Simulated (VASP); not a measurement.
Energy against volume of AlB2 (AlB2 type). Method: PBE GGA with D3 dispersion (Becke-Johnson damping), VASP's PBE PAW potentials (set 64) (plane waves; VASP). Settings: 520 eV cut-off, 12×12×9 Γ-centred mesh, first-order Methfessel-Paxton smearing of 0.10 eV, potentials Al B.

Shape and ions are relaxed at each volume.

| V (Å³/atom) | E (eV/atom) |
|---|---|
| 8.062 | -6.05793 |
| 8.312 | -6.06293 |
| 8.561 | -6.05892 |
| 8.810 | -6.04773 |

Task: Fit these four points and predict the energy of the run at 7.813 Å³/atom.

Result: A cubic in V^(−2/3), the third-order Birch-Murnaghan form, passes through the four points with V0 = 8.32 Å³/atom and B0 = 191 GPa, and gives -6.0417 eV/atom there. The run gave -6.0426 eV/atom, -0.8 meV/atom from the fit; all five points give B0 = 187 GPa.

The compound is AlB2 in the AlB2 type structure. It was relaxed first.
